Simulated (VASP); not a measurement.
# AcN (P6_3mc) in VASP: relaxation of shape and atoms at fixed volume with PBEsol

Aim: the relaxation of shape and atoms at fixed volume of AcN with PBEsol.

Program: VASP 6.6.1. These are calculated values, not measurements. Logs are shortened: lines on timing, memory, paths and dates and some standing lists are left out, and cuts for length are marked.

### Step 1. Starting point

It takes space group P6_3mc (No. 186, hexagonal). The conventional cell has a = 4.265 Å, b = 4.265 Å, c = 6.590 Å, α = 90.00°, β = 90.00°, γ = 120.00°. Ac (site symmetry 3m) has 4 N at 2.57 Å as nearest neighbours. Around N (site symmetry 3m) lie 4 Ac at 2.57 Å.

The cell comes from a database or a generator and needn't be the stable form of this composition.

### Step 2. Relaxation of shape and atoms at fixed volume, PBEsol

INCAR

```
ALGO = Normal ; EDIFF = 1E-7
EDIFFG = -0.04 ; ENCUT = 600
GGA = PS ; IBRION = 2
ISIF = 4 ; ISMEAR = 0
LASPH = True ; LCHARG = False
LREAL = False ; LWAVE = False
NELM = 100 ; NSW = 60
PREC = Accurate ; SIGMA = 0.05
```

KPOINTS

```
k-points
0
Gamma
  6 6 4
```

POSCAR

```
AcN
1.0
    4.2646717362      0.0000000001      0.0000000000
   -2.1323358681      3.6933140623      0.0000000000
    0.0000000000      0.0000000000      6.5899605999
Ac N
2 2
Direct
    0.6666666667      0.3333333333      0.0077040215
    0.3333333333      0.6666666667      0.5077040215
    0.6666666667      0.3333333333      0.6174959785
    0.3333333333      0.6666666667      0.1174959785
```

Potentials or basis: VASP PAW PBE potentials, release 64 (Ac, N).

Run with:

```bash
cat potpaw_PBE.64/Ac/POTCAR potpaw_PBE.64/N/POTCAR > POTCAR
mpirun -np 1 vasp_std > vasp.out
```

OUTCAR:

```text
EDIFF = 1E-7
   EDIFFG = -0.04
   ENCUT = 600
   GGA = PS
   IBRION = 2
   ISIF = 4
   ISMEAR = 0
   LASPH = True
   LREAL = False
   NELM = 100
   NSW = 60
   PREC = Accurate

 ion  position               nearest neighbor table
   1  0.667  0.333  0.008-   4 2.57   4 2.57   4 2.57   3 2.57
   2  0.333  0.667  0.508-   3 2.57   3 2.57   3 2.57   4 2.57
   3  0.667  0.333  0.617-   2 2.57   2 2.57   2 2.57   1 2.57
   4  0.333  0.667  0.117-   1 2.57   1 2.57   1 2.57   2 2.57

  LATTYP: Found a hexagonal cell.
 ALAT       =     4.2646717362
 C/A-ratio  =     1.5452445130

  Lattice vectors:

 A1 = (   4.2646717362,   0.0000000001,   0.0000000000)
 A2 = (  -2.1323358681,   3.6933140623,   0.0000000000)
 A3 = (   0.0000000000,   0.0000000000,   6.5899605999)

Analysis of symmetry for initial positions (statically):
=====================================================================
 Subroutine PRICEL returns:
 Original cell was already a primitive cell.

 Routine SETGRP: Setting up the symmetry group for a
 hexagonal supercell.

 Subroutine GETGRP returns: Found 12 space group operations
 (whereof  6 operations were pure point group operations)
 out of a pool of 24 trial point group operations.

The static configuration has the point symmetry C_3v.
 The point group associated with its full space group is C_6v.

Analysis of symmetry for dynamics (positions and initial velocities):
=====================================================================
 Subroutine PRICEL returns:
 Original cell was already a primitive cell.

 Routine SETGRP: Setting up the symmetry group for a
 hexagonal supercell.

 Subroutine GETGRP returns: Found 12 space group operations
 (whereof  6 operations were pure point group operations)
 out of a pool of 24 trial point group operations.

The dynamic configuration has the point symmetry C_3v.
 The point group associated with its full space group is C_6v.

 Subroutine INISYM returns: Found 12 space group operations
 (whereof  6 operations are pure point group operations),
 and found     1 'primitive' translations

----------------------------------------------------------------------------------------

                                     Primitive cell

  volume of cell :     103.7970

  direct lattice vectors                    reciprocal lattice vectors
     4.264671736  0.000000000  0.000000000     0.234484636  0.135379768  0.000000000
    -2.132335868  3.693314062  0.000000000    -0.000000000  0.270759536  0.000000000
     0.000000000  0.000000000  6.589960600     0.000000000  0.000000000  0.151745976

  length of vectors
     4.264671736  4.264671736  6.589960600     0.270759536  0.270759536  0.151745976

  position of ions in fractional coordinates (direct lattice)
     0.666666667  0.333333333  0.007704021
     0.333333333  0.666666667  0.507704021
     0.666666667  0.333333333  0.617495979
     0.333333333  0.666666667  0.117495979

  ion indices of the primitive-cell ions
   primitive index   ion index
                 1           1
                 2           2
                 3           3
                 4           4

----------------------------------------------------------------------------------------

 KPOINTS: k-points

Automatic generation of k-mesh.
 Grid dimensions read from file:
 generate k-points for:    6    6    4

 Generating k-lattice:

  Cartesian coordinates                     Fractional coordinates (reciprocal lattice)
     0.039080773  0.022563295  0.000000000     0.166666667  0.000000000  0.000000000
    -0.000000000  0.045126589  0.000000000     0.000000000  0.166666667  0.000000000
     0.000000000  0.000000000  0.037936494     0.000000000  0.000000000  0.250000000

  Length of vectors
     0.045126589  0.045126589  0.037936494

  Shift w.r.t. Gamma in fractional coordinates (k-lattice)
     0.000000000  0.000000000  0.000000000

 Subroutine IBZKPT returns following result:
 ===========================================

 Found     21 irreducible k-points:

 Following reciprocal coordinates:
            Coordinates               Weight
  0.000000  0.000000  0.000000      1.000000
  0.166667  0.000000  0.000000      6.000000
  0.333333 -0.000000  0.000000      6.000000
  0.500000 -0.000000  0.000000      3.000000
  0.166667  0.166667  0.000000      6.000000
  0.333333  0.166667  0.000000     12.000000
[... 13 lines left out ...]
  0.333333  0.166667  0.500000     12.000000
  0.333333  0.333333  0.500000      2.000000
   k-points           NKPTS =     21   k-points in BZ     NKDIM =     21   number of bands    NBANDS=     20
   number of dos      NEDOS =    301   number of ions     NIONS =      4
   total plane-waves  NPLWV =  69984
   dimension x,y,z NGX =    36 NGY =   36 NGZ =   54
   dimension x,y,z NGXF=    72 NGYF=   72 NGZF=  108
   ions per type =               2   2
   NGX,Y,Z   is equivalent  to a cutoff of  14.03, 14.03, 13.62 a.u.
   NGXF,Y,Z  is equivalent  to a cutoff of  28.07, 28.07, 27.25 a.u.
 SYSTEM =  unknown system
   PREC   = accura    normal or accurate (medium, high low for compatibility)
   ISTART =      0    job   : 0-new  1-cont  2-samecut
   ICHARG =      2    charge: 1-file 2-atom 10-const
   ISPIN  =      1    spin polarized calculation?
   LNONCOLLINEAR =      F non collinear calculations
   LSORBIT =      F    spin-orbit coupling
   LASPH  =      T    aspherical Exc in radial PAW
   ENCUT  =  600.0 eV  44.10 Ry    6.64 a.u.   8.52  8.52 13.16*2*pi/ulx,y,z
   NELM   =    100;   NELMIN=  2; NELMDL= -5     # of ELM steps
   EDIFF  = 0.1E-06   stopping-criterion for ELM
   LREAL  =      F    real-space projection
   EDIFFG = -.4E-01   stopping-criterion for IOM
   NSW    =     60    number of steps for IOM
   IBRION =      2    ionic relax: 0-MD 1-quasi-New 2-CG
   NFREE  =      1    steps in history (QN), initial steepest desc. (CG)
   ISIF   =      4    stress and relaxation
   ISYM   =      2    0-nonsym 1-usesym 2-fastsym
   POTIM  = 0.5000    time-step for ionic-motion
   TEBEG  =    0.0;   TEEND  =   0.0 temperature during run
   PSTRESS=    0.0 pullay stress
   NELECT =      32.0000    total number of electrons
   NUPDOWN=      -1.0000    fix difference up-down
   EMIN   =  10.00;   EMAX   =-10.00  energy-range for DOS
   EFERMI =   0.00;   METHOD = LEGACY
   ISMEAR =     0;   SIGMA  =   0.05  broadening in eV -4-tet -1-fermi 0-gaus
   EFERMI_NEDOS =   21; number of points for ismear=-14 and -15
   IALGO  =     38    algorithm
   IMIX   =      4    mixing-type and parameters
     AMIX     =   0.40;   BMIX     =  1.00
     AMIX_MAG =   1.60;   BMIX_MAG =  1.00
  volume/ion in A,a.u.               =      25.95       175.11
  Fermi-wavevector in a.u.,A,eV,Ry     =   1.105936  2.089916 16.641205  1.223094
  Thomas-Fermi vector in A             =   2.242430
   LORBIT       =      0    0 simple, 1 ext, 2 COOP (PROOUT), +10 PAW based schemes
   GGA     = PS    functional components
   LHFCALC =     F    Hartree Fock is set to
   AEXX    =    0.0000 exact exchange contribution
   IVDW    =     0    specifies the selected vdW correction
   LEPSILON=     F    determine dielectric tensor
   LRPA    =     F    only Hartree local field effects (RPA)
 conjugate gradient relaxation of ions
 non-spin polarized calculation
 Gauss-broadening in eV      SIGMA  =   0.05
  energy-cutoff  :      600.00
  volume of cell :      103.80
 maximum number of plane-waves:      3537
 NGX is ok and might be reduce to    36
   NGX = 17   NGY = 17   NGZ = 27

--------------------------------------- Ionic step        1  -------------------------------------------

 number of electron      31.9999996 magnetization

 Free energy of the ion-electron system (eV)
  ---------------------------------------------------
  ext. energy  EPLUGINS =         0.00000000
  ---------------------------------------------------
  free energy    TOTEN  =       -30.61189461 eV

  energy without entropy =      -30.61141893  energy(sigma->0) =      -30.61165677

------------------------ aborting loop because EDIFF is reached ----------------------------------------

  FORCE on cell =-STRESS in cart. coord.  units (eV):
  Direction    XX          YY          ZZ          XY          YZ          ZX
  --------------------------------------------------------------------------------------
  -------------------------------------------------------------------------------------
  Total       -2.9866811     -2.9866811     -3.2760402     -0.0000000      0.0000000      0.0000000
  in kB      -46.1014704    -46.1014704    -50.5679259     -0.0000000      0.0000000      0.0000000
  external PRESSURE =     -47.5902889 kB  Pullay stress =       0.0000000 kB

 VOLUME and BASIS-vectors are now :
 -----------------------------------------------------------------------------
  energy-cutoff  :      600.00
  volume of cell :      103.80
      direct lattice vectors                 reciprocal lattice vectors
     4.264671736  0.000000000  0.000000000     0.234484636  0.135379768  0.000000000
    -2.132335868  3.693314062  0.000000000    -0.000000000  0.270759536  0.000000000
     0.000000000  0.000000000  6.589960600     0.000000000  0.000000000  0.151745976
[... 39 lines left out ...]
 POSITION                                       TOTAL-FORCE (eV/Angst)
 -----------------------------------------------------------------------------------
      2.13482      1.23254      0.05372        -0.000000      0.000000      0.055794
     -0.00000      2.46508      3.34104         0.000000     -0.000000      0.055794
      2.13482      1.23254      4.05675        -0.000000      0.000000     -0.055794
     -0.00000      2.46508      0.76943         0.000000      0.000000     -0.055794
 -----------------------------------------------------------------------------------
    total drift:                                0.000000     -0.000000     -0.000824

  FREE ENERGIE OF THE ION-ELECTRON SYSTEM (eV)
  ---------------------------------------------------
  free  energy   TOTEN  =       -30.6132393054 eV

  energy  without entropy=      -30.6127577740  energy(sigma->0) =      -30.61299854

--------------------------------------- Ionic step        3  -------------------------------------------

 number of electron      31.9999999 magnetization

 Free energy of the ion-electron system (eV)
  ---------------------------------------------------
  ext. energy  EPLUGINS =         0.00000000
  ---------------------------------------------------
  free energy    TOTEN  =       -30.61598129 eV

  energy without entropy =      -30.61548903  energy(sigma->0) =      -30.61573516

 E-fermi :   4.7452     XC(G=0):  -9.5732

 val. band max:        4.7189418663   @ k =   0.3333   0.3333   0.0000
 cond. band min:       4.7489630067   @ k =   0.0000   0.0000   0.0000
 fundamental gap:      0.0300211405
 Fermi energy:         4.7452037311

 k-point     1 :       0.0000    0.0000    0.0000
  band No.  band energies     occupation
      1     -29.0295      2.00000
      2     -28.9471      2.00000
      3     -10.2726      2.00000
      4      -8.7608      2.00000
      5      -8.7608      2.00000
      6      -8.5376      2.00000
[... 12 lines left out ...]
     19       7.8982      0.00000
     20       7.8982      0.00000
[... 480 lines left out ...]
 POSITION                                       TOTAL-FORCE (eV/Angst)
 -----------------------------------------------------------------------------------
      2.14230      1.23686      0.06250        -0.000000     -0.000000      0.033931
     -0.00000      2.47372      3.32688         0.000000     -0.000000      0.033931
      2.14230      1.23686      4.01929         0.000000      0.000000     -0.033931
     -0.00000      2.47372      0.75491         0.000000     -0.000000     -0.033931
 -----------------------------------------------------------------------------------
    total drift:                                0.000000     -0.000000      0.000220

  FREE ENERGIE OF THE ION-ELECTRON SYSTEM (eV)
  ---------------------------------------------------
  free  energy   TOTEN  =       -30.6159812903 eV

  energy  without entropy=      -30.6154890272  energy(sigma->0) =      -30.61573516

 reached required accuracy - stopping structural energy minimisation
```

Run time: 64 s. Hardware: 1 thread of Intel Xeon 6975P-C (Granite Rapids), shared host; peak memory 0.3 GiB.

Results:

- Free energy: -30.6160 eV
- Energy gained by relaxing: 1.0 meV/atom
- Ionic steps: 3
- Pressure after relaxing: -4.8 GPa
- Largest force after relaxing: 0.034 eV/Å
- Band gap on the k mesh: 0.03 eV, indirect (least direct gap 0.80 eV)

Forces on the atoms (eV/Å):
```
Ac   0.000  0.000  0.034
Ac   0.000  0.000  0.034
N    0.000  0.000 -0.034
N    0.000  0.000 -0.034
```

The path:
| step | energy change (eV) | largest force (eV/Å) | pressure (GPa) | volume (Å³) |
| --- | --- | --- | --- | --- |
| 1 | 0.0000 | 0.0637 | -4.76 | 103.80 |
| 2 | -0.0013 | 0.0558 | -4.78 | 103.80 |
| 3 | -0.0041 | 0.0339 | -4.85 | 103.80 |

Final structure:
```xyz
4
Lattice="4.2846 0.0000 0.0000 -2.1423 3.7106 0.0000 0.0000 0.0000 6.5288" Properties=species:S:1:pos:R:3 pbc="T T T"
Ac    2.1423    1.2369    0.0625
Ac    0.0000    2.4737    3.3269
N     2.1423    1.2369    4.0193
N     0.0000    2.4737    0.7549
```

Caveat: the PAW data sets were made with another functional, which shifts forces and pressure a little; spin-orbit coupling is left out, which moves the levels of the heavy elements. Expect the measured gap to be larger: semilocal functionals such as PBEsol lack the derivative discontinuity.
